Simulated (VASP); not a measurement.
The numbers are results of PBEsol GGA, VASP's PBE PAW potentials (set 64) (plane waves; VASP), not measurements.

A VASP calculation is set up with these files.

**POSCAR**
```
Ge(111) slab
1
    4.0088984919     0.0000000000     0.0000000000
   -2.0044492459     3.4718078392     0.0000000000
    0.0000000000     0.0000000000    24.8500813813
Ge
6
Direct
  0.6666670000   0.3333330000   0.3817088948
  0.0000000000   0.0000000000   0.3504372590
  0.3333330000   0.6666670000   0.5162632459
  0.6666670000   0.3333330000   0.4837367541
  0.0000000000   0.0000000000   0.6495627410
  0.3333330000   0.6666670000   0.6182911052
```

**INCAR**
```
! general
SYSTEM  = Ge(111) slab
PREC    = Normal
ENCUT   = 400
LREAL   = F
LASPH   = T

! electronic loop
EDIFF   = 1E-6
NELM    = 100
NELMIN  = 4
ALGO    = Normal
LMAXMIX = 4

! smearing
ISMEAR  = 1
SIGMA   = 0.1

! functional
GGA     = PS

! output
LWAVE   = F
LCHARG  = F
LORBIT  = 11
LVHAR   = T

! other
LDIPOL  = T
IDIPOL  = 3
DIPOL   = 0.5 0.5 0.5
```

File KPOINTS:
```
Automatic mesh
0
Gamma
8 8 1
0 0 0
```

POTCAR, in this order: Ge_d (PBE.64 set). Program: vasp_std. Read from the step before: WAVECAR.

Problem. Predict the energy per atom (σ→0), band gap (on the k-mesh).

Solution. 
```
Property                                                     Value
------------------------  ----------------------------------------
energy per atom (σ→0)                               -4607 meV/atom
band gap (on the k-mesh)  none (metal, semimetal or under 0.01 eV)
```

**OSZICAR**
```
       N       E                     dE             d eps       ncg     rms          rms(c)
DAV:   1    -0.276442126748E+02   -0.27644E+02   -0.12889E-05  1072   0.994E-02    0.195E-03
DAV:   2    -0.276442127355E+02   -0.60722E-07   -0.54317E-06   994   0.906E-02    0.636E-04
DAV:   3    -0.276442133119E+02   -0.57637E-06   -0.59704E-06  1008   0.203E-02    0.121E-03
DAV:   4    -0.276442133465E+02   -0.34657E-07   -0.33520E-07   540   0.749E-03
   1 F= -.27644213E+02 E0= -.27644886E+02  d E =0.201799E-02
```

The cell is a thin slab with vacuum, built from Ge (diamond): (111) face. It has six atomic layers and bare, unreconstructed 1×1 surfaces with dangling bonds, and was run without spin polarization. Real Ge(111) surfaces reconstruct, so the missing gap belongs to this model slab.
